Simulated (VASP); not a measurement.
Here is a VASP 6.6.1 calculation.

File INCAR:

```
PREC = Accurate ; ENCUT = 520
EDIFF = 1E-7 ; ISMEAR = 0
SIGMA = 0.1 ; LREAL = False
LASPH = True ; NELM = 60
ALGO = Fast ; ISIF = 2
LWAVE = False ; LCHARG = False
GGA = PE ; NBANDS = 17
```

KPOINTS

```
Automatic mesh
0
Gamma
  3 3 1
```

The input POSCAR:

```
SrAl2H2
1.0
    4.5778490000      0.0000000000      0.0000000000
    0.3306250000      4.6690080000      0.0000000000
    0.0000000000      0.0000000000     14.0143930000
H Al Sr
2 2 1
Direct
    0.4546302825      0.1131197462      0.0511198023
    0.8926469664      0.9018161888      0.1438265646
    0.4055075971      0.4918939955      0.0511036047
    0.8785013801      0.5215435484      0.1411558817
    0.3644005861      0.9677584618      0.2304134756
```

Potentials or basis: VASP PAW PBE potentials, release 64 (H, Al, Sr_sv).

The run is started by

```sh
$ cat potpaw_PBE.64/H/POTCAR potpaw_PBE.64/Al/POTCAR potpaw_PBE.64/Sr_sv/POTCAR > POTCAR
$ mpirun -np 1 vasp_std > vasp.out
```

(1) What does it give for the largest force?

(2) Predict the band gap on the k mesh.

Results:

(1) 1.571 eV/Å.

(2) 0.29 eV, indirect (least direct gap 0.35 eV).

Caveat: the k mesh is coarse (spacing up to 0.46 Å⁻¹), so the values aren't converged.

Time and hardware: the PBE single point behind this (5 atoms in its input) took 44 s of wall time on one MPI rank of Intel Xeon 6975P-C (Granite Rapids). The host was shared, so the time is rough.
